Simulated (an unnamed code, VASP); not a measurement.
# LiSc (LiSc in the Bh ordering) in two plane-wave programs

Wanted: the spread between two codes on one cell, functional and k mesh. The cell is generated by rule, not measured, and may not be a known phase. The cell is taken from a series of runs on this material, whose earlier steps may have relaxed, scaled, displaced or heated it; both programs get it as it stands.

Program: the unnamed code. Level of theory: plane waves, with VASP 6.6.1 beside it; PBE. Results are calculated unless marked as measured.

The structure was built from a prototype and need not be the compound's stable phase.

**1. Set-up**

The structure is hexagonal, space group P-6m2 (No. 187). The conventional cell has a = 3.142 Å, b = 3.142 Å, c = 5.315 Å, α = 90.00°, β = 90.00°, γ = 120.00°. Li has 6 Li at 3.14 Å and 6 Sc at 3.22 Å nearest. Nearest to Sc lie 6 Sc at 3.14 Å and 6 Li at 3.22 Å. Farther neighbours are not listed.

**2. VASP: relaxation of cell and atoms, PBE**

The relaxed volume is the usual yardstick between codes: in a stiff, nearly cubic crystal its relative difference is about their pressure difference at one cell divided by the bulk modulus.

Lines of VASP's logs that name or quote its potential files are left out.

INCAR reads:

```
SYSTEM = LiSc
PREC = Accurate
ENCUT = 600
EDIFF = 1E-7
ISMEAR = 1
SIGMA = 0.2
LREAL = .FALSE.
LASPH = .TRUE.
NELM = 100
ALGO = Normal
ISIF = 3
LWAVE = .FALSE.
LCHARG = .FALSE.
GGA = PE
IBRION = 2
NSW = 80
EDIFFG = -0.001
```

POSCAR reads:

```
LiSc
1.0
    3.1419433416     -0.0000028355      0.0000000000
   -1.5709692151      2.7210041688      0.0000000000
    0.0000000000      0.0000000000      5.3147706681
Li Sc
1 1
Direct
    0.3333333333      0.6666666667      0.2500000000
    0.6666666667      0.3333333333      0.7500000000
```

KPOINTS reads:

```
Automatic mesh
0
G
  12 12 6
  0 0 0
```

PAW data sets: Li_sv and Sc_sv (PBE family, release 64).

Run with:

```console
> mpirun -np 1 vasp_std > vasp.out
```

Numbers of over 12 decimals in the logs are rounded to 6 here.

Output:

```text
[banner, memory and clock lines left out]
POSCAR found type information on POSCAR LiSc
 POSCAR found :  2 types and       2 ions
 LDA part: xc-table for (Slater+PW92), standard interpolation
 POSCAR, INCAR and KPOINTS ok, starting setup
 FFT: planning ... GRIDC
 FFT: planning ... GRID_SOFT
 FFT: planning ... GRID
 WAVECAR not read
 entering main loop
N       E                     dE             d eps       ncg     rms          rms(c)
DAV:   1     0.180664626392E+03    0.18066E+03   -0.75763E+03  1672   0.143E+03
DAV:   2    -0.814533819105E+00   -0.18148E+03   -0.17814E+03  1808   0.465E+02
DAV:   3    -0.835634835571E+01   -0.75418E+01   -0.74095E+01  3170   0.965E+01
DAV:   4    -0.875753846514E+01   -0.40119E+00   -0.39835E+00  2431   0.162E+01
DAV:   5    -0.880246369367E+01   -0.44925E-01   -0.44840E-01  2980   0.406E+00    0.529E+00
DAV:   6    -0.779057938107E+01    0.10119E+01   -0.46041E+00  2567   0.214E+01    0.138E+00
DAV:   7    -0.775665791027E+01    0.33921E-01   -0.15496E-01  2445   0.317E+00    0.818E-01
DAV:   8    -0.773918126536E+01    0.17477E-01   -0.42789E-02  2639   0.213E+00    0.230E-01
DAV:   9    -0.773901039889E+01    0.17087E-03   -0.34626E-03  2740   0.814E-01    0.646E-02
DAV:  10    -0.773899026034E+01    0.20139E-04   -0.55667E-04  2784   0.230E-01    0.234E-02
DAV:  11    -0.773898880527E+01    0.14551E-05   -0.65056E-05  2710   0.741E-02    0.948E-03
DAV:  12    -0.773898553871E+01    0.32666E-05   -0.21640E-05  2638   0.495E-02    0.221E-03
DAV:  13    -0.773898519320E+01    0.34551E-06   -0.10420E-06  2676   0.109E-02    0.332E-04
DAV:  14    -0.773898517615E+01    0.17048E-07   -0.15188E-08  1322   0.129E-03
   1 F= -.77389852E+01 E0= -.77395536E+01  d E =-.773899E+01
[...]
2 F= -.77390087E+01 E0= -.77395389E+01  d E =-.234924E-04
[...]
3 F= -.77390303E+01 E0= -.77394804E+01  d E =-.451033E-04
[...]
4 F= -.77390303E+01 E0= -.77394726E+01  d E =-.451727E-04
       N       E                     dE             d eps       ncg     rms          rms(c)
DAV:   1    -0.773903765639E+01   -0.73304E-05   -0.19762E-04  2433   0.255E-01    0.181E-02
DAV:   2    -0.773903160627E+01    0.60501E-05   -0.36376E-05  2540   0.743E-02    0.539E-03
DAV:   3    -0.773903063062E+01    0.97566E-06   -0.20397E-06  2503   0.960E-03    0.340E-03
DAV:   4    -0.773903072305E+01   -0.92436E-07   -0.54420E-07  2203   0.874E-03
   5 F= -.77390307E+01 E0= -.77394689E+01  d E =-.374148E-06
[... lines that VASP prints between these steps are left out, but for these:]
 ZBRENT: extrapolating
 reached required accuracy - stopping structural energy minimisation
```

Hardware: 1 MPI rank of an x86-64 processor (model not recorded), shared host.

Parts of OUTCAR (step 2):

```text
 ion  position               nearest neighbor table
   1  0.333  0.667  0.250-
   2  0.667  0.333  0.750-

----------------------------------------------------------------------------------------

  volume of cell :      45.4372

  direct lattice vectors                    reciprocal lattice vectors
     3.141943342 -0.000002836  0.000000000     0.318274524  0.183755499  0.000000000
    -1.570969215  2.721004169  0.000000000     0.000000332  0.367511573  0.000000000
     0.000000000  0.000000000  5.314770668     0.000000000  0.000000000  0.188154873

 Following reciprocal coordinates:
            Coordinates               Weight
  0.000000  0.000000  0.000000      1.000000
  0.083333  0.000000  0.000000      6.000000
  0.166667  0.000000  0.000000      6.000000
  0.250000  0.000000  0.000000      6.000000
  0.333333  0.000000  0.000000      6.000000
  0.416667  0.000000  0.000000      6.000000
  0.500000  0.000000  0.000000      3.000000
  0.083333  0.083333  0.000000      6.000000
  0.166667  0.083333  0.000000     12.000000
  0.250000  0.083333  0.000000     12.000000
  0.333333  0.083333  0.000000     12.000000
  0.416667  0.083333  0.000000     12.000000
  0.166667  0.166667  0.000000      6.000000
  0.250000  0.166667  0.000000     12.000000
  0.333333  0.166667  0.000000     12.000000
  0.416667  0.166667  0.000000      6.000000
  0.250000  0.250000  0.000000      6.000000
  0.333333  0.250000  0.000000     12.000000
  0.333333  0.333333  0.000000      2.000000
  0.000000  0.000000  0.166667      2.000000
  0.083333  0.000000  0.166667     12.000000
  0.166667  0.000000  0.166667     12.000000
  0.250000  0.000000  0.166667     12.000000
  0.333333  0.000000  0.166667     12.000000
 [... further k-points ...]
   k-points           NKPTS =     76   k-points in BZ     NKDIM =     76   number of bands    NBANDS=     11
[...]
band No.  band energies     occupation
      1     -47.4347      2.00000
      2     -43.7320      2.00000
      3     -26.0787      2.00000
      4     -25.9267      2.00000
      5     -25.8652      2.00000
      6      -1.8288      2.00000
      7       1.7486      2.00361
      8       2.1285      1.73866
      9       3.4250     -0.00000
     10       4.1870     -0.00000
     11       5.1686     -0.00000

 k-point     9 :       0.1667    0.0833    0.0000
  band No.  band energies     occupation
      1     -47.4213      2.00000
      2     -43.7301      2.00000
      3     -26.0647      2.00000
      4     -26.0161      2.00000
      5     -25.8905      2.00000
      6      -1.2598      2.00000
      7       2.1016      1.86853
      8       2.1107      1.82846
      9       3.0686     -0.00000
     10       4.6550     -0.00000
     11       5.0105     -0.00000

 k-point    10 :       0.2500    0.0833    0.0000
  band No.  band energies     occupation
      1     -47.4057      2.00000
      2     -43.7279      2.00000
      3     -26.1176      2.00000
      4     -26.0486      2.00000
      5     -25.9198      2.00000
      6      -0.4927      2.00000
      7       2.0742      1.96400
      8       2.2944      0.47249
      9       3.0017     -0.00000
     10       4.8223     -0.00000
     11       5.2501     -0.00000

 k-point    11 :       0.3333    0.0833    0.0000
  band No.  band energies     occupation
      1     -47.3922      2.00000
      2     -43.7260      2.00000
      3     -26.2042      2.00000
      4     -26.0345      2.00000
      5     -25.9451      2.00000
      6       0.3382      2.00000
      7       2.0552      2.00975
      8       2.1666      1.49480
      9       3.2632     -0.00000
     10       4.6550     -0.00000
     11       5.7884     -0.00000

 [... further k-points ...]

------------------------ aborting loop because EDIFF is reached ----------------------------------------

  FORCE on cell =-STRESS in cart. coord.  units (eV):
  Direction    XX          YY          ZZ          XY          YZ          ZX
  --------------------------------------------------------------------------------------
  augment    45.55531    45.55528    45.69677    -0.00002     0.00000     0.00000
  -------------------------------------------------------------------------------------
  Total        0.0016790      0.0016790      0.0018255      0.0000000      0.0000000      0.0000000
  in kB        0.0592835      0.0592835      0.0644562      0.0000000      0.0000000      0.0000000
  external PRESSURE =       0.0610077 kB  Pullay stress =       0.0000000 kB

 VOLUME and BASIS-vectors are now :
 -----------------------------------------------------------------------------
  energy-cutoff  :      600.00
  volume of cell :       45.38
      direct lattice vectors                 reciprocal lattice vectors
     3.143875228 -0.000002837 -0.000000000     0.318078947  0.183642583 -0.000000000
    -1.571935157  2.722677233  0.000000000     0.000000331  0.367285740 -0.000000000
     0.000000000  0.000000000  5.301012748     0.000000000 -0.000000000  0.188643199

 POSITION                                       TOTAL-FORCE (eV/Angst)
 -----------------------------------------------------------------------------------
      0.00000      1.81512      1.32525        -0.000000      0.000000      0.000000
      1.57194      0.90756      3.97576         0.000000     -0.000000     -0.000000
 -----------------------------------------------------------------------------------
    total drift:                               -0.000001      0.000001      0.000000

  FREE ENERGIE OF THE ION-ELECTRON SYSTEM (eV)
  ---------------------------------------------------
  free  energy   TOTEN  =        -7.7390307231 eV

  energy  without entropy=       -7.7403451768  energy(sigma->0) =       -7.73946887

 reached required accuracy - stopping structural energy minimisation

[... 13 further parts left out ...]
```

CONTCAR:

```
LiSc
   1.00000000000000
     3.1438752281905535   -0.0000028372434034   -0.0000000000000000
    -1.5719351568852884    2.7226772325363018    0.0000000000000000
     0.0000000000000000    0.0000000000000000    5.3010127475006064
  Li              Sc
     1     1
Direct
     0.3333333332999970    0.6666666667000030    0.2500000000000000
     0.6666666667000030    0.3333333332999970    0.7500000000000000
```

**3. The unnamed code: relaxation of cell and atoms, PBE**

The unnamed code runs on its default PAW (the set named soft_2) files.

The same cell, functional, mesh and smearing now go to the unnamed code, which takes its cutoff from its data sets.

input.yaml reads:

```yaml
crystal:
  lattice:
    - [3.1419433416, -2.8355e-06, 0.0]
    - [-1.5709692151, 2.7210041688, 0.0]
    - [0.0, 0.0, 5.3147706681]
  atoms:
    - { symbol: Li, position: [0.3333333333, 0.6666666667, 0.25] }
    - { symbol: Sc, position: [0.6666666667, 0.3333333333, 0.75] }
kpoints:
  mp_grid: { grid: [12, 12, 6] }
hamiltonian:
  xc: pbe
scf:
  occupations: { method: methfessel_paxton, width: 0.2 }
output:
  forces: true
  stress: true
  eigenvalues: true
relax:
  adjacent_minimum: "off"
  f_tol: 0.001
  max_steps: 60
  cell: { stress_tol: 0.01 }
```

Run with:

```console
> dft run input.yaml --threads 4 --pin off --max-ram 8192MiB --backend cpu --events-out ev --progress --plain --runs-dir out
```

Output:

```text
Engine: dft, x86_64-unknown-linux-gnu
Pseudopotentials: kind: paw
Pseudopotential: Li, paw, valence charge 3, recommended cutoff 420 eV (normal), Li.paw
Pseudopotential: Sc, paw, valence charge 11, recommended cutoff 420 eV (normal), Sc.paw
Functional definition: PBE
  parameter kappa = 0.804
  parameter beta = 0.066725
  exchange = pbe_x(kappa = kappa, mu = beta*pi^2/3)
  correlation = pbe_c(beta = beta)
Crystal: 2 atoms, lattice volume = 45.437 Å³
Basis set: ecut = 420 eV, 881 PW (Γ), exchange–correlation on 48×48×72 points (8 copies of the dense FFT grid, shifted against one another)
Bands: 11, of which v1, the nominal top of the filled ones, is band 7 counted from 1 (6 counted from 0)
Symmetry: 12 space group operations
Space group: P-6m2 (ITA 187), of the structure as read, at distance tolerance 3.6e-5 Å
k-points: 76 of 864 (time reversal used)
Non-local potential: Li, projectors of the file, l = 0: 3, l = 1: 2, l = 2: 1
Non-local potential: Sc, projectors of the file, l = 0: 3, l = 1: 2, l = 2: 3, l = 3: 1
PAW form: soft (Blöchl's): semilocal exchange-correlation on the pseudo side does not see the compensation charge
PAW one-centre angular grid: Li, 110 points (default); XC on 64 Gauss nodes
PAW one-centre angular grid: Sc, 590 points (default); XC on 64 Gauss nodes
Initial density: superposition of atomic densities (neutral atoms: chi_scale 0, normalization atom), corrected by the library's trained network
Initial wavefunctions: pseudopotential atomic-orbital guess
Functional: x = pbe(κ = 0.804, μ = 0.219515), c = pbe(β = 0.066725)
SCF iter   1: F=—  HF=-2340.084043 eV  |F-HF|=—  |Δ(HF+E_count)|=         —  Δρ=5.31e-3  dr2=2.79e-2  ethr=1.77e-3  ⟨swp⟩=3.8  Hψ=3868  notcnv=0
preconditioner: auto → none  [metal: Δε(μ)=0.017 eV  Ē_g=2.959 eV  σ=0.200 eV  W_gap=0.07  n_scr=2 (ndim 8)  ℏωp=11.0 eV  f_vac=0.000  D(μ)=2.25/eV (n_scr^D=22)  sad-step TF]
SCF iter   2: F=—  HF=-2340.080850 eV  |F-HF|=—  |Δ(HF+E_count)|=   3.19e-3  S|Δr|=    0.00e0  Δρ=3.24e-3  dr2=1.33e-2  ethr=1.99e-4  ⟨swp⟩=1.0  Hψ=1444  notcnv=0
SCF iter   3: F=—  HF=-2340.078904 eV  |F-HF|=—  |Δ(HF+E_count)|=   1.95e-3  S|Δr|=    0.00e0  Δρ=5.99e-4  dr2=7.24e-4  ethr=9.47e-5  ⟨swp⟩=2.0  Hψ=981  notcnv=0
SCF iter   4: F=—  HF=-2340.078774 eV  |F-HF|=—  |Δ(HF+E_count)|=   1.30e-4  S|Δr|=    0.00e0  Δρ=9.28e-5  dr2=2.67e-6  ethr=5.17e-6  ⟨swp⟩=1.8  Hψ=934  notcnv=0
SCF iter   5: F=—  HF=-2340.078781 eV  |F-HF|=—  |Δ(HF+E_count)|=   6.16e-6  S|Δr|=    0.00e0  Δρ=1.82e-5  dr2=1.50e-7  ethr=1.90e-8  ⟨swp⟩=2.5  Hψ=1243  notcnv=0
SCF iter   6: F=-2340.078781 eV  HF=-2340.078781 eV  |F-HF|=1.56e-9  |Δ(HF+E_count)|=   3.64e-8  S|Δr|=    0.00e0  Δρ=1.95e-6  dr2=7.80e-10  ethr=7.14e-10  ⟨swp⟩=4.1  Hψ=3390  notcnv=0
SCF 1 converged in 6 iterations: F = -2340.078781 eV  dr2 = 7.80e-10
  greatest PAW one-centre occupation: 1.000 electrons in one spin orbital (limit 2), on the Li atom at site 0 (counted from 0), in its partial waves of l = 0
relax step   1: F+E_penalty+E_count = -2340.07878066 eV  Δ(F+E_penalty+E_count) = +0.000e0 eV  max|allowed force component| = 2.082e-17 eV/Å  Δτ_max = 0.0000 Å  P = +0.004 GPa  Ω = 45.437 Å³  (6 SCF iters, dr2 threshold 1.00e-7 eV, accepted)
[...]
relax step   2: F+E_penalty+E_count = -2340.07881354 eV  Δ(F+E_penalty+E_count) = -3.289e-5 eV  max|allowed force component| = 2.891e-17 eV/Å  Δτ_max = 0.0000 Å  P = +0.000 GPa  Ω = 45.429 Å³  energy of the carried Pulay correction = +1.203e-6 eV  (4 SCF iters, dr2 threshold 1.74e-8 eV, accepted)
[...]
relax step   3: F+E_penalty+E_count = -2340.07881905 eV  Δ(F+E_penalty+E_count) = -5.507e-6 eV  max|allowed force component| = 1.156e-17 eV/Å  Δτ_max = 0.0000 Å  P = +0.001 GPa  Ω = 45.422 Å³  energy of the carried Pulay correction = +2.179e-6 eV  (5 SCF iters, dr2 threshold 2.29e-9 eV, accepted)
[...]
relax step   4: F+E_penalty+E_count = -2340.07881660 eV  Δ(F+E_penalty+E_count) = +2.447e-6 eV  max|allowed force component| = 1.156e-17 eV/Å  Δτ_max = 0.0000 Å  P = +0.001 GPa  Ω = 45.422 Å³  stress off target by 9.46e-4 GPa  SCF on the basis re-selected at this cell (its energy is not comparable with the rows above)  (6 SCF iters)
basis re-selected at this cell: Δ(F+E_penalty+E_count) = +2.447e-6 eV, ΔP = +0.000 GPa vs the last step (what re-selecting the basis moved, of the pressure what is left beyond the Pulay correction that the steps carried, after the strain that the cell walked since its last selection, with what the two solves' SCF thresholds leave and, on support functions, any second-order correction that the steps lacked; it is no m [...]
SCF converged after 6 iterations
Stability not checked: this state was not tested for a lower state beside it, because cold or Methfessel-Paxton smearing, or corrected tetrahedra, fill the levels in a way that the test cannot read (fill_not_monotonic; see scf.lower_state_search)
Free energy (F): -2340.078817 eV
Harris-Foulkes:  -2340.078817 eV  (|F-HF|=4.55e-13)
Internal energy: -2340.080103 eV  (E = F + TS)
E sigma→0 (E₀):  -2340.079138 eV
Entropy (-TS):   0.001286 eV (0.643 meV/atom)
Fermi energy:    5.426342 eV
--- Per-component energies (eV) ---
  E_band       = -289.998496
  E_kinetic    = 281.405059
  E_local      = -1205.463897  (includes V_loc(G=0)·N_el)
  E_nonlocal   = 50.860731
  E_hartree    = 426.819262
  E_xc         = -113.846819
  E_vxc        = -141.367480  (∫ρ·V_xc dr)
  E_paw        = -976.744228  (= ΣΔE_a)
  E_vpaw       = -129.071449  (= ΣTr[D̂ρ^β])
  E_aug_tail   = 0.000027  (compensation charges beyond the density's cutoff)
  E_ewald      = -803.110240
  E_smearing   = 0.001286  (= −TS)
  E_closure    = -0.000000  (closes the sum)
  Σ components = -2340.078817   (vs F -2340.078817, Δ=0.00e0)
--- Forces (eV/Å), atoms counted from 1 ---
  atom   1  Li     0.00000000     0.00000000     0.00000000
  atom   2  Sc    -0.00000000     0.00000000     0.00000000
  max |Σ_I F_I| component: 4.63e-18 eV/Å
--- Stress (GPa, compression-positive) ---
        0.000946       0.000000      -0.000000
        0.000000       0.000946       0.000000
       -0.000000       0.000000       0.000001
  P = ⅓ Tr σ = 0.0006 GPa (0.006 kbar)
--- Band table (eV; the first three rows and the last of 76) ---
  k-point 0: bands = [... 3 lower, -22.6444, -22.6444, 0.9152, 4.6223, 5.3495, 7.0130, 7.0130, 8.4859]
  k-point 1: bands = [... 3 lower, -22.6444, -22.6444, 1.0215, 4.1308, 5.6208, 7.0151, 7.0151, 8.4795]
  k-point 2: bands = [... 3 lower, -22.6443, -22.6443, 1.2925, 3.4144, 5.8548, 7.0192, 7.0192, 8.4667]
  k-point 75: bands = [... 3 lower, -22.9398, -22.8179, 5.4831, 5.6151, 5.7446, 6.0395, 7.5713, 7.8432]
--- Relaxed structure (3 steps of the walk, 3 accepted, 1 SCFs on fresh bases) ---
  F+E_penalty+E_count = -2340.07881660 eV   max|allowed force component| = 1.156e-17 eV/Å   (the final SCF, on the basis selected at the relaxed cell)
  cell:  # Å, volume = 45.4215 Å³
    - [3.144647, -2.837989048773205e-6, 0.0]
    - [-1.572321, 2.723346, 0.0]
    - [0.0, 0.0, 5.303799]
  atoms:
    - { symbol: Li, position: [0.333333, 0.666667, 0.25] }
    - { symbol: Sc, position: [0.666667, 0.333333, 0.750000] }
```

Run time: 2.9 s. Hardware: 4 threads of Intel Xeon Platinum 8488C (Sapphire Rapids), shared host; peak memory 0.47 GiB.

In the SCF lines HF is the Harris–Foulkes energy and dr2 the Hartree energy of the density residual, in eV; the loop may stop once dr2 is under the threshold and the program's other checks hold. Hψ counts applications of the Hamiltonian.

**4. Comparison**

Known differences besides the potentials themselves: the cutoff is 420 eV in the unnamed code and 600 eV in VASP; the unnamed code adds a Pulay correction to the stress that steers its cell, VASP none. Total energies have different zeros and are not compared.

Both answers:

```
                                         quantity  unnamed  VASP  difference
                                      volume (Å³)   45.42  45.38     +0.10 %
edge a after relaxation, in the typed setting (Å)   3.145  3.144     +0.02 %
edge c after relaxation, in the typed setting (Å)   5.304  5.301     +0.05 %
```

**5. Results**

- difference in volume (relaxation of cell and atoms, PBE): 0.10 %

What this shows: The difference in volume is 0.10 % (relaxation of cell and atoms, PBE), within the 1.2 % picked in this series as the mark of a large difference, as far as the stopping tolerances let one tell. How closely two codes agree says nothing of how well the functional describes the real material.

[Lines on the potential files, build, host, timing and source positions are cut from VASP's logs without a mark.]

[Logs are printed without paths, hosts, clocks, repeated set-up lines and the standing remarks that a program may print on its own settings, such as how far it seeks lower states.]

[Hosts, paths, dates, database ids (printed as entryN), source tags and the programs' standing remarks are cut or masked in the printed files.]

[VASP runs that did not converge can be left out without a line of their own.]
